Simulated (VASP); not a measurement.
OSZICAR of a VASP run on Li3P (atoms displaced from the P6_3/mmc structure):

### OSZICAR
```
       N       E                     dE             d eps       ncg     rms          rms(c)
DAV:   1     0.135873230433E+03    0.13587E+03   -0.11319E+04  1444   0.130E+03
DAV:   2    -0.537143545549E+01   -0.14124E+03   -0.13549E+03  1717   0.311E+02
DAV:   3    -0.292567079076E+02   -0.23885E+02   -0.23804E+02  2630   0.757E+01
DAV:   4    -0.312543023534E+02   -0.19976E+01   -0.19928E+01  2025   0.328E+01
DAV:   5    -0.314140971499E+02   -0.15979E+00   -0.15978E+00  2418   0.735E+00    0.571E+00
DAV:   6    -0.305387086105E+02    0.87539E+00   -0.19520E+00  1639   0.498E+00    0.371E+00
DAV:   7    -0.304257051566E+02    0.11300E+00   -0.72317E-01  1994   0.305E+00    0.167E+00
DAV:   8    -0.304206894939E+02    0.50157E-02   -0.14626E-01  1693   0.187E+00    0.448E-01
DAV:   9    -0.304187739518E+02    0.19155E-02   -0.15819E-02  1853   0.560E-01    0.190E-01
DAV:  10    -0.304189471390E+02   -0.17319E-03   -0.15797E-03  2368   0.233E-01    0.529E-02
DAV:  11    -0.304189416681E+02    0.54709E-05   -0.85297E-05  1960   0.553E-02    0.143E-02
DAV:  12    -0.304189422884E+02   -0.62028E-06   -0.48286E-06  2160   0.165E-02
   1 F= -.30418942E+02 E0= -.30418942E+02  d E =-.115512E-21
```

Q: Which electronic solver shows in the log?

A: It is blocked Davidson (ALGO = Normal, or the opening steps of other solvers). The INCAR had ALGO = Normal.

Q: Can the final energy be trusted as converged?

A: Self-consistency was reached. It stopped with EDIFF = 1E-6, NELM = 100 (LDA (Ceperley-Alder, Perdew-Zunger), plane waves, VASP's LDA PAW potentials (set 64)).

The structure comes from a computed database's Li3P entry (P6_3/mmc); how it stands against other phases isn't given here. The cell was not relaxed at this level, atoms are displaced from their ideal sites.
